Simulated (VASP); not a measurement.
Method: AM05 GGA, VASP's PBE PAW potentials (set 64) (plane waves; VASP).

A VASP calculation is set up with these files.

INCAR:
```
SYSTEM = MgSe
PREC = Accurate; ENCUT = 520; LREAL = .FALSE.
LASPH = .TRUE.
EDIFF = 1E-6; NELM = 100; ALGO = Normal
LMAXMIX = 4
ISMEAR = 0; SIGMA = 0.05
GGA = AM
IBRION = 2; NSW = 60; ISIF = 3
EDIFFG = -0.01
LWAVE = .FALSE.; LCHARG = .FALSE.
```

**KPOINTS**
```
Automatic mesh
0
Gamma
8 8 8
0 0 0
```

### POSCAR
```
MgSe
1
    0.0000000000     2.7300000000     2.7300000000
    2.7300000000     0.0000000000     2.7300000000
    2.7300000000     2.7300000000     0.0000000000
Mg Se
1 1
Direct
  0.0000000000   0.0000000000   0.0000000000
  0.5000000000   0.5000000000   0.5000000000
```

POTCAR, in this order: Mg Se (PBE.64 set). Program: vasp_std.

Question: What does the run give for the energy per atom (σ→0), volume per atom, band gap (on the k-mesh)?

Answer: 
| Quantity | Value |
|---|---|
| energy per atom (σ→0) | -3.835 eV/atom |
| band gap (on the k-mesh) | 1.80 eV |
| volume per atom | 20.30 Å³/atom |

### OSZICAR
```
...
DAV:  12    -0.766963160123E+01   -0.22932E-06   -0.97330E-07   336   0.655E-03
   1 F= -.76696316E+01 E0= -.76696316E+01  d E =-.766963E+01
       N       E                     dE             d eps       ncg     rms          rms(c)
DAV:   1    -0.766979929218E+01   -0.16792E-03   -0.28388E-03   528   0.321E-01    0.615E-02
DAV:   2    -0.766968343387E+01    0.11586E-03   -0.27385E-04   480   0.879E-02    0.210E-02
DAV:   3    -0.766966586157E+01    0.17572E-04   -0.94141E-05   520   0.502E-02    0.119E-02
DAV:   4    -0.766966551437E+01    0.34721E-06   -0.85231E-07   384   0.763E-03
   2 F= -.76696655E+01 E0= -.76696655E+01  d E =-.339131E-04
```

The compound is MgSe in the rock salt structure. This run relaxes it. Symmetry was kept, so distortions that lower it aren't found.
